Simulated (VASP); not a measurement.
# EuMo (Pm-3m) in VASP: reference runs

Reference runs on EuMo: the cell as given.

Program: VASP 6.6.1. These are calculated values, not measurements. Logs are shortened: lines on timing, memory, paths and dates and some standing lists are left out, and cuts for length are marked.

## Step 1: Starting point

Symmetry: Pm-3m, No. 221, cubic system. Conventional cell: a = 3.531 Å, b = 3.531 Å, c = 3.531 Å, α = 90.00°, β = 90.00°, γ = 90.00°. Eu (site symmetry m-3m) has 8 Mo at 3.06 Å as nearest neighbours. Mo (site symmetry m-3m) has 8 Eu at 3.06 Å as nearest neighbours.

The cell was built by a generator and needn't be a form met in nature.

## Step 2: Single point, PBE, collinear spin, ferromagnetic start

Input file INCAR:

```
SYSTEM = EuMo
PREC = Accurate
ENCUT = 520
EDIFF = 1E-7
ISMEAR = -1
SIGMA = 0.05
LREAL = .FALSE.
LASPH = .TRUE.
NELM = 100
ALGO = Normal
ISIF = 2
LWAVE = .FALSE.
LCHARG = .FALSE.
ISPIN = 2
MAGMOM = 7 1
LORBIT = 11
LMAXMIX = 6
GGA = PE
NBANDS = 26
```

Input file KPOINTS:

```
Automatic mesh
0
G
  8 8 8
  0 0 0
```

Input file POSCAR:

```
EuMo
1.0
    3.5314500000      0.0000000000      0.0000000000
    0.0000000000      3.5314500000      0.0000000000
    0.0000000000      0.0000000000      3.5314500000
Eu Mo
1 1
Direct
    0.5000000000      0.5000000000      0.5000000000
    0.0000000000      0.0000000000      0.0000000000
```

Potentials or basis: VASP PAW PBE potentials, release 64 (Eu, Mo_sv).

Command:

```bash
$ cat potpaw_PBE.64/Eu/POTCAR potpaw_PBE.64/Mo_sv/POTCAR > POTCAR
$ mpirun -np 1 vasp_std > vasp.out
```

OUTCAR:

```text
SYSTEM = EuMo
   PREC = Accurate
   ENCUT = 520
   EDIFF = 1E-7
   ISMEAR = -1
   LREAL = .FALSE.
   LASPH = .TRUE.
   NELM = 100
   ISIF = 2
   ISPIN = 2
   LORBIT = 11
   GGA = PE

 ion  position               nearest neighbor table
   1  0.500  0.500  0.500-   2 3.06   2 3.06   2 3.06   2 3.06   2 3.06   2 3.06   2 3.06   2 3.06

   2  0.000  0.000  0.000-   1 3.06   1 3.06   1 3.06   1 3.06   1 3.06   1 3.06   1 3.06   1 3.06

  LATTYP: Found a simple cubic cell.
 ALAT       =     3.5314500000

  Lattice vectors:

 A1 = (   3.5314500000,   0.0000000000,   0.0000000000)
 A2 = (   0.0000000000,   3.5314500000,   0.0000000000)
 A3 = (   0.0000000000,   0.0000000000,   3.5314500000)

Analysis of symmetry for initial positions (statically):
=====================================================================
 Subroutine PRICEL returns:
 Original cell was already a primitive cell.

 Routine SETGRP: Setting up the symmetry group for a
 simple cubic supercell.

 Subroutine GETGRP returns: Found 48 space group operations
 (whereof 48 operations were pure point group operations)
 out of a pool of 48 trial point group operations.

The static configuration has the point symmetry O_h .

Analysis of symmetry for dynamics (positions and initial velocities):
=====================================================================
 Subroutine PRICEL returns:
 Original cell was already a primitive cell.

 Routine SETGRP: Setting up the symmetry group for a
 simple cubic supercell.

 Subroutine GETGRP returns: Found 48 space group operations
 (whereof 48 operations were pure point group operations)
 out of a pool of 48 trial point group operations.

The dynamic configuration has the point symmetry O_h .

Analysis of structural, dynamic, and magnetic symmetry:
=====================================================================
 Subroutine PRICEL returns:
 Original cell was already a primitive cell.

 Routine SETGRP: Setting up the symmetry group for a
 simple cubic supercell.

 Subroutine GETGRP returns: Found 48 space group operations
 (whereof 48 operations were pure point group operations)
 out of a pool of 48 trial point group operations.

The overall configuration has the point symmetry O_h .

 Subroutine INISYM returns: Found 48 space group operations
 (whereof 48 operations are pure point group operations),
 and found     1 'primitive' translations

----------------------------------------------------------------------------------------

                                     Primitive cell

  volume of cell :      44.0412

  direct lattice vectors                    reciprocal lattice vectors
     3.531450000  0.000000000  0.000000000     0.283169803  0.000000000  0.000000000
     0.000000000  3.531450000  0.000000000     0.000000000  0.283169803  0.000000000
     0.000000000  0.000000000  3.531450000     0.000000000  0.000000000  0.283169803

  length of vectors
     3.531450000  3.531450000  3.531450000     0.283169803  0.283169803  0.283169803

  position of ions in fractional coordinates (direct lattice)
     0.500000000  0.500000000  0.500000000
     0.000000000  0.000000000  0.000000000

  ion indices of the primitive-cell ions
   primitive index   ion index
                 1           1
                 2           2

----------------------------------------------------------------------------------------

 KPOINTS: Automatic mesh

Automatic generation of k-mesh.
 Grid dimensions read from file:
 generate k-points for:    8    8    8

 Generating k-lattice:

  Cartesian coordinates                     Fractional coordinates (reciprocal lattice)
     0.035396225  0.000000000  0.000000000     0.125000000  0.000000000  0.000000000
     0.000000000  0.035396225  0.000000000     0.000000000  0.125000000  0.000000000
     0.000000000  0.000000000  0.035396225     0.000000000  0.000000000  0.125000000

  Length of vectors
     0.035396225  0.035396225  0.035396225

  Shift w.r.t. Gamma in fractional coordinates (k-lattice)
     0.000000000  0.000000000  0.000000000

 Subroutine IBZKPT returns following result:
 ===========================================

 Found     35 irreducible k-points:

 Following reciprocal coordinates:
            Coordinates               Weight
  0.000000  0.000000  0.000000      1.000000
  0.125000  0.000000  0.000000      6.000000
  0.250000  0.000000  0.000000      6.000000
  0.375000  0.000000  0.000000      6.000000
  0.500000  0.000000  0.000000      3.000000
  0.125000  0.125000  0.000000     12.000000
[... 16 lines left out ...]
  0.375000  0.375000  0.125000     24.000000
  0.500000  0.375000  0.125000     24.000000
 [... further k-points ...]
   k-points           NKPTS =     35   k-points in BZ     NKDIM =     35   number of bands    NBANDS=     26
   number of dos      NEDOS =    301   number of ions     NIONS =      2
   total plane-waves  NPLWV =  21952
   dimension x,y,z NGX =    28 NGY =   28 NGZ =   28
   dimension x,y,z NGXF=    56 NGYF=   56 NGZF=   56
   ions per type =               1   1
   NGX,Y,Z   is equivalent  to a cutoff of  13.18, 13.18, 13.18 a.u.
   NGXF,Y,Z  is equivalent  to a cutoff of  26.36, 26.36, 26.36 a.u.
 SYSTEM =  EuMo
   PREC   = accura    normal or accurate (medium, high low for compatibility)
   ISTART =      0    job   : 0-new  1-cont  2-samecut
   ICHARG =      2    charge: 1-file 2-atom 10-const
   ISPIN  =      2    spin polarized calculation?
   LNONCOLLINEAR =      F non collinear calculations
   LSORBIT =      F    spin-orbit coupling
   LASPH  =      T    aspherical Exc in radial PAW
   ENCUT  =  520.0 eV  38.22 Ry    6.18 a.u.   6.57  6.57  6.57*2*pi/ulx,y,z
   NELM   =    100;   NELMIN=  2; NELMDL= -5     # of ELM steps
   EDIFF  = 0.1E-06   stopping-criterion for ELM
   LREAL  =      F    real-space projection
   EDIFFG = 0.1E-05   stopping-criterion for IOM
   NSW    =      0    number of steps for IOM
   IBRION =     -1    ionic relax: 0-MD 1-quasi-New 2-CG
   NFREE  =      0    steps in history (QN), initial steepest desc. (CG)
   ISIF   =      2    stress and relaxation
   ISYM   =      2    0-nonsym 1-usesym 2-fastsym
   POTIM  = 0.5000    time-step for ionic-motion
   TEBEG  =    0.0;   TEEND  =   0.0 temperature during run
   PSTRESS=    0.0 pullay stress
   NELECT =      31.0000    total number of electrons
   NUPDOWN=      -1.0000    fix difference up-down
   EMIN   =  10.00;   EMAX   =-10.00  energy-range for DOS
   EFERMI =   0.00;   METHOD = LEGACY
   ISMEAR =    -1;   SIGMA  =   0.05  broadening in eV -4-tet -1-fermi 0-gaus
   EFERMI_NEDOS =   21; number of points for ismear=-14 and -15
   IALGO  =     38    algorithm
   IMIX   =      4    mixing-type and parameters
     AMIX     =   0.40;   BMIX     =  1.00
     AMIX_MAG =   1.60;   BMIX_MAG =  1.00
  volume/ion in A,a.u.               =      22.02       148.60
  Fermi-wavevector in a.u.,A,eV,Ry     =   1.456271  2.751954 28.854236  2.120727
  Thomas-Fermi vector in A             =   2.573209
   LORBIT       =     11    0 simple, 1 ext, 2 COOP (PROOUT), +10 PAW based schemes
   GGA     = PE    functional components
   LHFCALC =     F    Hartree Fock is set to
   AEXX    =    0.0000 exact exchange contribution
   IVDW    =     0    specifies the selected vdW correction
   LEPSILON=     F    determine dielectric tensor
   LRPA    =     F    only Hartree local field effects (RPA)
 spin polarized calculation
  energy-cutoff  :      520.00
  volume of cell :       44.04
 maximum number of plane-waves:      1213
 NGX is ok and might be reduce to    28
   NGX = 13   NGY = 13   NGZ = 13

 number of electron      31.0000005 magnetization       5.3993072

 Free energy of the ion-electron system (eV)
  ---------------------------------------------------
  ext. energy  EPLUGINS =         0.00000000
  ---------------------------------------------------
  free energy    TOTEN  =       -20.34867243 eV

  energy without entropy =      -20.31110184  energy(sigma->0) =      -20.32988714

 E-fermi :   6.1899     XC(G=0): -11.6693

 val. band max:        6.1867202606   @ k =   0.3750   0.1250   0.1250
 cond. band min:       6.1964708110   @ k =   0.5000   0.3750   0.3750
 fundamental gap:      0.0097505504
 Fermi energy:         6.1898766509

 spin component 1

 k-point     1 :       0.0000    0.0000    0.0000
  band No.  band energies     occupation
      1     -53.6908      1.00000
      2     -34.6498      1.00000
      3     -27.7390      1.00000
      4     -27.7390      1.00000
      5     -27.7390      1.00000
      6     -13.0507      1.00000
[... 18 lines left out ...]
     25      13.7160      0.00000
     26      13.7160      0.00000
[... 644 lines left out ...]
      4     -27.8012      1.00000
      5     -27.7344      1.00000
      6     -13.5896      1.00000
[... 18 lines left out ...]
     25      13.3575      0.00000
     26      13.7454      0.00000

 [... further k-points ...]

 spin component 2

 k-point     1 :       0.0000    0.0000    0.0000
  band No.  band energies     occupation
      1     -54.3624      1.00000
      2     -31.7574      1.00000
      3     -28.4823      1.00000
      4     -28.4823      1.00000
      5     -28.4823      1.00000
      6     -10.9513      1.00000
[... 18 lines left out ...]
     25      14.5577      0.00000
     26      14.5577      0.00000
[... 644 lines left out ...]
      4     -28.5421      1.00000
      5     -28.4785      1.00000
      6     -11.6037      1.00000
[... 18 lines left out ...]
     25      14.0928      0.00000
     26      14.2045      0.00000

 [... further k-points ...]

------------------------ aborting loop because EDIFF is reached ----------------------------------------

  FORCE on cell =-STRESS in cart. coord.  units (eV):
  Direction    XX          YY          ZZ          XY          YZ          ZX
  --------------------------------------------------------------------------------------
  -------------------------------------------------------------------------------------
  Total        0.0145961      0.0145961      0.0145961      0.0000000      0.0000000     -0.0000000
  in kB        0.5309921      0.5309921      0.5309921      0.0000000      0.0000000     -0.0000000
  external PRESSURE =       0.5309921 kB  Pullay stress =       0.0000000 kB

 VOLUME and BASIS-vectors are now :
 -----------------------------------------------------------------------------
  energy-cutoff  :      520.00
  volume of cell :       44.04
      direct lattice vectors                 reciprocal lattice vectors
     3.531450000  0.000000000  0.000000000     0.283169803  0.000000000  0.000000000
     0.000000000  3.531450000  0.000000000     0.000000000  0.283169803  0.000000000
     0.000000000  0.000000000  3.531450000     0.000000000  0.000000000  0.283169803

 POSITION                                       TOTAL-FORCE (eV/Angst)
 -----------------------------------------------------------------------------------
      1.76572      1.76572      1.76572         0.000000      0.000000      0.000000
      0.00000      0.00000      0.00000         0.000000      0.000000      0.000000
 -----------------------------------------------------------------------------------
    total drift:                               -0.000000      0.000000      0.000000

  FREE ENERGIE OF THE ION-ELECTRON SYSTEM (eV)
  ---------------------------------------------------
  free  energy   TOTEN  =       -20.3486724339 eV

  energy  without entropy=      -20.3111018430  energy(sigma->0) =      -20.32988714

 total charge

# of ion       s       p       d       f       tot
--------------------------------------------------
    1        2.097   5.681   0.693   6.377  14.847
    2        2.338   6.037   3.996   0.000  12.370
--------------------------------------------------
tot          4.434  11.718   4.689   6.377  27.218

 magnetization (x)

# of ion       s       p       d       f       tot
--------------------------------------------------
    1        0.004  -0.107   0.103   6.287   6.287
    2       -0.011   0.003  -1.056   0.000  -1.064
--------------------------------------------------
tot         -0.007  -0.104  -0.953   6.287   5.223
```

It took 4.1 min on 1 thread of Intel Xeon Platinum 8375C at 2.90GHz (Ice Lake), shared host; peak memory 0.23 GiB.

What came out:

| Property | Result |
| --- | --- |
| Free energy | -20.3487 eV |
| Pressure | 0.1 GPa |
| Band gap on the k mesh | none (metal or under the smearing width) |
| Net moment | 5.40 μB per cell |
| Site moments | Eu +6.29; Mo -1.06 μB |
| Valence electrons inside the program's atomic spheres | Eu 14.85; Mo 12.37 |

Levels at points of the mesh, in eV from the Fermi level:
Spin up:
| k point | band 14 | band 15 | band 16 | band 17 | band 18 | band 19 | band 20 | band 21 | band 22 | band 23 |
| --- | --- | --- | --- | --- | --- | --- | --- | --- | --- | --- |
| (0.00, 0.00, 0.00) | -0.56 | -0.53 | -0.53 | -0.53 | -0.51 | 0.78 | 0.78 | 0.78 | 3.96 | 3.96 |
| (0.50, 0.00, 0.00) | -0.77 | -0.69 | -0.42 | -0.42 | 0.19 | 0.85 | 1.11 | 1.11 | 1.80 | 3.07 |
| (0.50, 0.50, 0.00) | -0.66 | -0.57 | -0.53 | -0.53 | -0.42 | -0.41 | 2.26 | 2.63 | 3.10 | 3.10 |
| (0.50, 0.50, 0.50) | -0.43 | -0.43 | -0.20 | -0.20 | -0.20 | -0.08 | -0.08 | -0.08 | 2.34 | 2.34 |
Spin down:
```
           k point  band 10  band 11  band 12  band 13  band 14  band 15  band 16  band 17
(0.00, 0.00, 0.00)    -2.77    -2.77     0.08     0.08     0.08     3.91     3.91     3.91
(0.50, 0.00, 0.00)    -1.44    -1.22    -0.13    -0.13     0.36     1.65     2.30     3.64
(0.50, 0.50, 0.00)    -2.54    -1.22    -1.22     1.63     2.25     2.84     2.84     3.96
(0.50, 0.50, 0.50)    -0.59    -0.59     0.08     0.08     0.08     1.70     1.70     3.23
```

Caveat: spin-orbit coupling is left out, which moves the levels of the heavy elements; without U or exact exchange the f levels are misplaced, which can close gaps and shift moments and volumes. The state reached can hang on the start; a lower one may exist.
